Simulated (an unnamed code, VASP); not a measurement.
# Al13As13H30 (AlAs wire along [111], 26 atoms a period, H-terminated) in two plane-wave programs

One calculation is typed for both programs; each brings its own data sets. How far apart do they land? Of the first pair: The structure shown is the start of the unnamed-code relaxation below; VASP solves that cell, so the two are compared at the walk's first step.

Main program and level: unnamed code; plane waves, with VASP 6.6.1 beside it; PBE.

## Step 1: Starting point

The cell holds 56 atoms: 13 Al, 13 As and 30 H. Cell: a = 17.467 Å, b = 16.759 Å, c = 9.925 Å, α = 90.0°, β = 90.0°, γ = 90.0°. Vacuum lies along a and b. The structure's axis is c.

## Step 2: unnamed code: relaxation, PBE

The unnamed code runs on its PAW soft_1 files.

The two programs are compared at the cell with which this relaxation starts, whose forces are those of its first step.

input.yaml

```yaml
crystal:
  lattice:
    - [17.467, 0.0, 0.0]
    - [0.0, 16.759, 0.0]
    - [0.0, 0.0, 9.9246511274]
  atoms:
    - { symbol: Al, position: [0.384024764, 0.430781843, 0.0] }
    - { symbol: Al, position: [0.500006955, 0.640155556, 0.0] }
    - { symbol: As, position: [0.384024764, 0.430781843, 0.25] }
    - { symbol: As, position: [0.500006955, 0.640155556, 0.25] }
    - { symbol: As, position: [0.615989146, 0.430781843, 0.25] }
    - { symbol: H, position: [0.310634965, 0.614525968, 0.28060268] }
    - { symbol: H, position: [0.500006955, 0.272667304, 0.28060268] }
    - { symbol: H, position: [0.689378946, 0.614525968, 0.28060268] }
    - { symbol: H, position: [0.311569867, 0.387182761, 0.302058925] }
    - { symbol: H, position: [0.500006955, 0.727353719, 0.302058925] }
    - { symbol: H, position: [0.688444044, 0.387182761, 0.302058925] }
    - { symbol: Al, position: [0.384024764, 0.570364318, 0.333333333] }
    - { symbol: Al, position: [0.500006955, 0.360990605, 0.333333333] }
    - { symbol: Al, position: [0.615989146, 0.570364318, 0.333333333] }
    - { symbol: As, position: [0.384024764, 0.570364318, 0.583333333] }
    - { symbol: As, position: [0.500006955, 0.360990605, 0.583333333] }
    - { symbol: As, position: [0.615989146, 0.570364318, 0.583333333] }
    - { symbol: H, position: [0.194652774, 0.544734731, 0.613936014] }
    - { symbol: H, position: [0.268042574, 0.41224978, 0.613936014] }
    - { symbol: H, position: [0.310634965, 0.335361018, 0.613936014] }
    - { symbol: H, position: [0.310634965, 0.754108444, 0.613936014] }
    - { symbol: H, position: [0.384024764, 0.202876067, 0.613936014] }
    - { symbol: H, position: [0.457414564, 0.754108444, 0.613936014] }
    - { symbol: H, position: [0.542599346, 0.754108444, 0.613936014] }
    - { symbol: H, position: [0.615989146, 0.202876067, 0.613936014] }
    - { symbol: H, position: [0.689378946, 0.754108444, 0.613936014] }
    - { symbol: H, position: [0.689378946, 0.335361018, 0.613936014] }
    - { symbol: H, position: [0.731971337, 0.41224978, 0.613936014] }
    - { symbol: H, position: [0.805361137, 0.544734731, 0.613936014] }
    - { symbol: Al, position: [0.268042574, 0.50057308, 0.666666667] }
    - { symbol: Al, position: [0.384024764, 0.291199367, 0.666666667] }
    - { symbol: Al, position: [0.384024764, 0.709946793, 0.666666667] }
    - { symbol: Al, position: [0.500006955, 0.50057308, 0.666666667] }
    - { symbol: Al, position: [0.615989146, 0.709946793, 0.666666667] }
    - { symbol: Al, position: [0.615989146, 0.291199367, 0.666666667] }
    - { symbol: Al, position: [0.731971337, 0.50057308, 0.666666667] }
    - { symbol: As, position: [0.268042574, 0.50057308, 0.916666667] }
    - { symbol: As, position: [0.384024764, 0.291199367, 0.916666667] }
    - { symbol: As, position: [0.384024764, 0.709946793, 0.916666667] }
    - { symbol: As, position: [0.500006955, 0.50057308, 0.916666667] }
    - { symbol: As, position: [0.615989146, 0.709946793, 0.916666667] }
    - { symbol: As, position: [0.615989146, 0.291199367, 0.916666667] }
    - { symbol: As, position: [0.731971337, 0.50057308, 0.916666667] }
    - { symbol: H, position: [0.195587676, 0.456973999, 0.968725591] }
    - { symbol: H, position: [0.268042574, 0.587771243, 0.968725591] }
    - { symbol: H, position: [0.311569867, 0.247600286, 0.968725591] }
    - { symbol: H, position: [0.311569867, 0.666347712, 0.968725591] }
    - { symbol: H, position: [0.384024764, 0.797144956, 0.968725591] }
    - { symbol: H, position: [0.456479662, 0.247600286, 0.968725591] }
    - { symbol: H, position: [0.543534248, 0.247600286, 0.968725591] }
    - { symbol: H, position: [0.615989146, 0.797144956, 0.968725591] }
    - { symbol: H, position: [0.688444044, 0.666347712, 0.968725591] }
    - { symbol: H, position: [0.688444044, 0.247600286, 0.968725591] }
    - { symbol: H, position: [0.731971337, 0.587771243, 0.968725591] }
    - { symbol: H, position: [0.804426235, 0.456973999, 0.968725591] }
    - { symbol: Al, position: [0.615989146, 0.430781843, 0.0] }
kpoints:
  mp_grid: { grid: [1, 1, 9] }
scf:
  occupations: { method: fermi_dirac, width: 0.05 }
hamiltonian:
  xc: pbe
  pseudopotentials: { kind: paw, paw: { folder: soft_1 } }
relax:
  cell: { fix: [a, b, alpha, beta, gamma] }
  max_steps: 45
  f_tol: 0.03
```

Started as:

```
dft run input.yaml --threads 8 --pin off --max-ram 16384MiB --backend cpu --events-out ev --progress --plain --runs-dir out
```

Numbers of over 12 decimals in the logs are rounded to 6 here.

The program printed:

```text
Engine: dft, aarch64-unknown-linux-gnu
Pseudopotentials: kind: paw
Pseudopotential: Al, paw, valence charge 3, recommended cutoff 420 eV (normal), soft_1/Al.paw
Pseudopotential: As, paw, valence charge 15, recommended cutoff 420 eV (normal), soft_1/As.paw
Pseudopotential: H, paw, valence charge 1, recommended cutoff 420 eV (normal), soft_1/H.paw
Functional definition: PBE
  parameter kappa = 0.804
  parameter beta = 0.066725
  exchange = pbe_x(kappa = kappa, mu = beta*pi^2/3)
  correlation = pbe_c(beta = beta)
Crystal: 56 atoms, lattice volume = 2905.238 Å³
Basis set: ecut = 420 eV, 56867 PW (Γ), exchange–correlation on 240×240×144 points (8 copies of the dense FFT grid, shifted against one another)
Bands: 188, of which v1, the nominal top of the filled ones, is band 132 counted from 1 (131 counted from 0)
Symmetry: 2 space group operations
Space group: Pm (ITA 6), of the structure as read, at distance tolerance 1.4e-4 Å
k-points: 5 of 9 (time reversal used)
Non-local potential: Al, projectors of the file, l = 0: 2, l = 1: 2, l = 2: 1
Non-local potential: As, projectors of the file, l = 0: 2, l = 1: 2, l = 2: 3, l = 3: 1
Non-local potential: H, projectors of the file, l = 0: 2, l = 1: 1
PAW form: soft (Blöchl's): semilocal exchange-correlation on the pseudo side does not see the compensation charge
PAW one-centre angular grid: Al, 110 points (default); XC on 64 Gauss nodes
PAW one-centre angular grid: As, 590 points (default); XC on 64 Gauss nodes
PAW one-centre angular grid: H, 110 points (default); XC on 64 Gauss nodes
Initial density: superposition of atomic densities (neutral atoms: chi_scale 0, normalization atom)
Initial wavefunctions: pseudopotential atomic-orbital guess
Functional: x = pbe(κ = 0.804, μ = 0.219515), c = pbe(β = 0.066725)
SCF iter   1: F=—  HF=-70604.282366 eV  |F-HF|=—  |Δ(HF+E_count)|=         —  Δρ=3.49e-2  dr2=4.11e1  ethr=3.10e-3  ⟨swp⟩=7.0  Hψ=4369  notcnv=0  defer=58
preconditioner: auto → Resta (q_TF=auto, 1.829 Å⁻¹)  ε∞=1.7  [insulator: Δε(μ)=3.126 eV  Ē_g=9.708 eV  σ=0.050 eV  W_gap=1.00  n_scr=294 (ndim 8)  ℏωp=8.0 eV  f_vac=0.610  D(μ)=0.00/eV (n_scr^D=0)  ε∞_Penn≈1.7  vacuum switching on, ρ_ref=6.8e-3 e/Å³]
SCF iter   2: F=—  HF=-70592.139107 eV  |F-HF|=—  |Δ(HF+E_count)|=    1.21e1  Δρ=1.41e-2  dr2=6.62e0  ethr=3.10e-3  ⟨swp⟩=3.0  Hψ=1411  notcnv=0  defer=250
SCF iter   3: F=—  HF=-70590.366433 eV  |F-HF|=—  |Δ(HF+E_count)|=    1.77e0  Δρ=3.41e-3  dr2=8.78e-1  ethr=2.51e-3  ⟨swp⟩=3.0  Hψ=1340  notcnv=0  defer=236
SCF iter   4: F=—  HF=-70590.214008 eV  |F-HF|=—  |Δ(HF+E_count)|=   1.52e-1  Δρ=1.27e-3  dr2=6.37e-2  ethr=3.33e-4  ⟨swp⟩=4.0  Hψ=1108  notcnv=0  defer=236
SCF iter   5: F=—  HF=-70590.219457 eV  |F-HF|=—  |Δ(HF+E_count)|=   5.45e-3  Δρ=4.13e-4  dr2=8.39e-3  ethr=2.41e-5  ⟨swp⟩=3.8  Hψ=1680  notcnv=0  defer=228
SCF iter   6: F=—  HF=-70590.219599 eV  |F-HF|=—  |Δ(HF+E_count)|=   1.42e-4  Δρ=1.57e-4  dr2=8.45e-4  ethr=3.18e-6  ⟨swp⟩=2.0  Hψ=1222  notcnv=0  defer=228
SCF iter   7: F=—  HF=-70590.220117 eV  |F-HF|=—  |Δ(HF+E_count)|=   5.17e-4  Δρ=5.01e-5  dr2=1.47e-4  ethr=3.20e-7  ⟨swp⟩=2.0  Hψ=1222  notcnv=0  defer=228
SCF iter   8: F=—  HF=-70590.220152 eV  |F-HF|=—  |Δ(HF+E_count)|=   3.55e-5  Δρ=1.62e-5  dr2=1.15e-5  ethr=5.58e-8  ⟨swp⟩=2.0  Hψ=1017  notcnv=0  defer=228
SCF iter   9: F=—  HF=-70590.220244 eV  |F-HF|=—  |Δ(HF+E_count)|=   9.22e-5  Δρ=5.57e-6  dr2=1.28e-6  ethr=4.36e-9  ⟨swp⟩=2.0  Hψ=1312  notcnv=0  defer=228
SCF iter  10: F=—  HF=-70590.220246 eV  |F-HF|=—  |Δ(HF+E_count)|=   2.00e-6  Δρ=2.25e-6  dr2=4.14e-7  ethr=4.84e-10  ⟨swp⟩=2.0  Hψ=1187  notcnv=0  defer=228
SCF iter  11: F=-70590.220246 eV  HF=-70590.220246 eV  |F-HF|=1.12e-8  |Δ(HF+E_count)|=   7.86e-8  Δρ=8.66e-7  dr2=4.13e-8  ethr=3.79e-11  ⟨swp⟩=3.0  Hψ=2941  notcnv=0
SCF 1 converged in 11 iterations: F = -70590.220246 eV  dr2 = 4.13e-8
  greatest PAW one-centre occupation: 0.999 electrons in one spin orbital (limit 2), on the As atom at site 40 (counted from 0), in its partial waves of l = 2
relax step   1: F+E_penalty+E_count = -70590.22024638 eV  Δ(F+E_penalty+E_count) = +0.000e0 eV  max|allowed force component| = 1.075e0 eV/Å  Δτ_max = 0.0000 Å  P = +0.383 GPa  Ω = 2905.238 Å³  fix = [a, b, alpha, beta, gamma]  reactions: a +0.425, b +0.427 GPa; alpha -0.001 GPa/rad  (11 SCF iters, dr2 threshold 1.00e-7 eV, accepted)
Crystal: 56 atoms, lattice volume = 2915.683 Å³
Basis set: ecut = 420 eV, 57015 PW (Γ), exchange–correlation on 240×240×144 points (8 copies of the dense FFT grid, shifted against one another)
Initial density: handed on by an earlier stage of this run
Initial wavefunctions: those handed on with the density
iter 1 solved again at ethr=6.49e-4 eV; its pass at ethr=3.10e-3 eV (dr2=1.71e0 eV) is discarded
[...]
Internal energy: -70594.559375 eV  (E = F + TS)
E sigma→0 (E₀):  -70594.559375 eV
Fermi energy:    -1.854028 eV
--- Per-component energies (eV) ---
  E_band       = -5876.097939
  E_kinetic    = 1937.191490
  E_local      = -101977.605567  (includes V_loc(G=0)·N_el)
  E_nonlocal   = -4957.605011
  E_hartree    = 51156.368690
  E_xc         = -1654.235683
  E_vxc        = -1656.859646  (∫ρ·V_xc dr)
  E_paw        = -32299.434490  (= ΣΔE_a)
  E_vpaw       = -1533.930756  (= ΣTr[D̂ρ^β])
  E_aug_tail   = -0.028272  (compensation charges beyond the density's cutoff)
  E_ewald      = 17200.789469
  E_smearing   = -0.000000  (= −TS)
  E_closure    = -0.000000  (closes the sum)
  Σ components = -70594.559375   (vs F -70594.559375, Δ=0.00e0)
--- Forces (eV/Å), atoms counted from 1 ---
  atom   1  Al     0.01085045     0.00685434    -0.02154072
  atom   2  Al    -0.00000000    -0.01272919    -0.02136186
  atom   3  As    -0.01154206    -0.00677106    -0.00113120
  atom   4  As     0.00000000     0.01365899    -0.00068802
  atom   5  As     0.01154206    -0.00677106    -0.00113120
  atom   6  H      0.00385876    -0.00222838    -0.00165190
  atom   7  H      0.00000000     0.00458592    -0.00154745
  atom   8  H     -0.00385876    -0.00222838    -0.00165190
  atom   9  H      0.00523313     0.00270313    -0.00297313
  atom  10  H     -0.00000000    -0.00599506    -0.00322584
  atom  11  H     -0.00523313     0.00270313    -0.00297313
  atom  12  Al    -0.00784251     0.00445067     0.00579428
  atom  13  Al    -0.00000000    -0.00949138     0.00607110
  atom  14  Al     0.00784251     0.00445067     0.00579428
  atom  15  As     0.01703299    -0.00955847     0.00257890
  atom  16  As     0.00000000     0.01944711     0.00252686
  atom  17  As    -0.01703299    -0.00955847     0.00257890
  atom  18  H     -0.00176687    -0.00458816     0.00199460
  atom  19  H     -0.00042092     0.00583926     0.00888700
  atom  20  H      0.00569586    -0.00373210     0.00924154
  atom  21  H      0.00333020     0.00359580     0.00200973
  atom  22  H     -0.00477512     0.00144559     0.00183342
  atom  23  H     -0.00562098    -0.00268286     0.00867622
  atom  24  H      0.00562098    -0.00268286     0.00867622
[...]
atom  49  H     -0.00722441    -0.00516791    -0.00834865
  atom  50  H      0.00722441    -0.00516791    -0.00834865
  atom  51  H      0.00247227    -0.01494162    -0.00856119
  atom  52  H      0.00083391     0.00896214    -0.00813842
  atom  53  H     -0.01368974     0.00523456    -0.00854232
  atom  54  H      0.00823779    -0.00303511    -0.00779708
  atom  55  H     -0.01117418     0.00945065    -0.00812144
  atom  56  Al    -0.01085045     0.00685434    -0.02154072
  max |Σ_I F_I| component: 1.48e-5 eV/Å
--- Stress (GPa, compression-positive) ---
       -0.000937      -0.000000       0.000000
       -0.000000      -0.001876       0.000650
        0.000000       0.000649      -0.009217
  P = ⅓ Tr σ = -0.0040 GPa (-0.040 kbar)
--- Relaxed structure (8 steps of the walk, 7 accepted, 1 SCFs on fresh bases) ---
  F+E_penalty+E_count = -70594.55937471 eV   max|allowed force component| = 2.751e-2 eV/Å   (the final SCF, on the basis selected at the relaxed cell)
  cell:  # Å, volume = 2889.1390 Å³
    - [17.467, 0, 0]
    - [0, 16.759, 0]
    - [0, 0, 9.869656]
  atoms:
    - { symbol: Al, position: [0.385165, 0.431639, 0.00794282] }
    - { symbol: Al, position: [0.5, 0.638933, 0.00788339] }
    - { symbol: As, position: [0.390939, 0.434912, 0.256939] }
    - { symbol: As, position: [0.5, 0.631864, 0.256916] }
    - { symbol: As, position: [0.609061, 0.434912, 0.256939] }
    - { symbol: H, position: [0.304763, 0.617940, 0.276606] }
    - { symbol: H, position: [0.5, 0.265544, 0.276621] }
    - { symbol: H, position: [0.695237, 0.617940, 0.276606] }
    - { symbol: H, position: [0.318783, 0.391505, 0.301686] }
    - { symbol: H, position: [0.5, 0.718648, 0.301920] }
    - { symbol: H, position: [0.681217, 0.391505, 0.301686] }
    - { symbol: Al, position: [0.376733, 0.574755, 0.344619] }
    - { symbol: Al, position: [0.5, 0.352151, 0.344517] }
    - { symbol: Al, position: [0.623267, 0.574755, 0.344619] }
    - { symbol: As, position: [0.380894, 0.572144, 0.593601] }
    - { symbol: As, position: [0.5, 0.357169, 0.593532] }
    - { symbol: As, position: [0.619106, 0.572144, 0.593601] }
    - { symbol: H, position: [0.189173, 0.585908, 0.637993] }
    - { symbol: H, position: [0.237206, 0.428643, 0.591682] }
    - { symbol: H, position: [0.309057, 0.298682, 0.590291] }
    - { symbol: H, position: [0.273514, 0.738163, 0.638236] }
    - { symbol: H, position: [0.415780, 0.177162, 0.638969] }
    - { symbol: H, position: [0.428149, 0.773486, 0.590574] }
    - { symbol: H, position: [0.571851, 0.773486, 0.590574] }
    - { symbol: H, position: [0.584220, 0.177162, 0.638969] }
    - { symbol: H, position: [0.726486, 0.738163, 0.638236] }
    - { symbol: H, position: [0.690943, 0.298682, 0.590291] }
    - { symbol: H, position: [0.762794, 0.428643, 0.591682] }
    - { symbol: H, position: [0.810827, 0.585908, 0.637993] }
    - { symbol: Al, position: [0.251279, 0.516545, 0.647855] }
    - { symbol: Al, position: [0.389017, 0.267921, 0.647707] }
    - { symbol: Al, position: [0.362283, 0.717030, 0.647653] }
    - { symbol: Al, position: [0.5, 0.500547, 0.661023] }
    - { symbol: Al, position: [0.637717, 0.717030, 0.647653] }
    - { symbol: Al, position: [0.610983, 0.267921, 0.647707] }
    - { symbol: Al, position: [0.748721, 0.516545, 0.647855] }
    - { symbol: As, position: [0.268505, 0.492518, 0.904361] }
    - { symbol: As, position: [0.377253, 0.295976, 0.903972] }
    - { symbol: As, position: [0.391145, 0.713777, 0.904057] }
    - { symbol: As, position: [0.5, 0.500677, 0.916789] }
    - { symbol: As, position: [0.608855, 0.713777, 0.904057] }
    - { symbol: As, position: [0.622747, 0.295976, 0.903972] }
    - { symbol: As, position: [0.731495, 0.492518, 0.904361] }
    - { symbol: H, position: [0.203516, 0.443582, 0.964584] }
    - { symbol: H, position: [0.254372, 0.566942, 0.988407] }
    - { symbol: H, position: [0.304159, 0.261661, 0.964244] }
    - { symbol: H, position: [0.322220, 0.689424, 0.988156] }
    - { symbol: H, position: [0.399335, 0.796968, 0.963988] }
    - { symbol: H, position: [0.432091, 0.245997, 0.987904] }
    - { symbol: H, position: [0.567909, 0.245997, 0.987904] }
    - { symbol: H, position: [0.600665, 0.796968, 0.963988] }
    - { symbol: H, position: [0.677780, 0.689424, 0.988156] }
    - { symbol: H, position: [0.695841, 0.261661, 0.964244] }
    - { symbol: H, position: [0.745628, 0.566942, 0.988407] }
    - { symbol: H, position: [0.796484, 0.443582, 0.964584] }
    - { symbol: Al, position: [0.614835, 0.431639, 0.00794282] }
```

Wall time 6.6 min (8 threads of Arm Neoverse V2, shared host); peak memory 10 GiB.

(Part 1 of 2 ends here.)

[Lines on the potential files, build, host, timing and source positions are cut from VASP's logs without a mark.]

[Logs are printed without paths, hosts, clocks, repeated set-up lines and the standing remarks that a program may print on its own settings, such as how far it seeks lower states.]

[Hosts, paths, dates, database ids (printed as entryN), source tags and the programs' standing remarks are cut or masked in the printed files.]

[VASP runs that did not converge can be left out without a line of their own.]
